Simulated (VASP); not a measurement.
Data:

```xyz
3
Lattice="1.6957 -2.9370 0.0000 1.6957 2.9370 0.0000 0.0000 0.0000 5.7673" Properties=species:S:1:pos:R:3 pbc="T T T"
Ti     0.0000     0.0000     5.7673
S      1.6957     0.9790     1.3816
S      1.6957    -0.9790     4.3856
```

These are SCAN meta-GGA, VASP's PBE PAW potentials (set 64) (plane waves; VASP 6.6.1) values and carry that method's errors. Settings: 520 eV cut-off, 8×8×4 Γ-centred mesh, Gaussian smearing of 0.050 eV, potentials Ti_sv S.

Q: The ions and cell shape at fixed volume are relaxed. Which structure does the run end with?

A: 
```xyz
3
Lattice="1.7039 -2.9513 0.0000 1.7039 2.9513 0.0000 0.0000 0.0000 5.7116" Properties=species:S:1:pos:R:3 pbc="T T T"
Ti     0.0000     0.0000     0.0000
S      1.7039     0.9838     1.3993
S      1.7039    -0.9838     4.3123
```
Space group P-3m1 (164), at a tolerance of 0.03 Å.

Q: How much energy does the relaxation gain?

A: The energy (σ→0) changes by -3.7 meV/atom, in 6 ionic steps.

| step | E(σ→0) (eV) | max force (eV/Å) | pressure (GPa) | volume (Å³) |
|---|---|---|---|---|
| 1 | -39.7750 | 0.362 | 3.35 | 57.45 |
| 2 | -39.7831 | 0.114 | 2.17 | 57.45 |
| 3 | -39.7840 | 0.023 | 1.49 | 57.45 |
| 4 | -39.7840 | 0.003 | 1.59 | 57.45 |
| 5 | -39.7856 | 0.001 | 1.40 | 57.45 |
| 6 | -39.7859 | 0.004 | 1.22 | 57.45 |

The compound is TiS2 in the 1T layered structure. This cell is one point of a volume scan, at 0.97 of the reference volume. Symmetry was kept, so distortions that lower it aren't found.
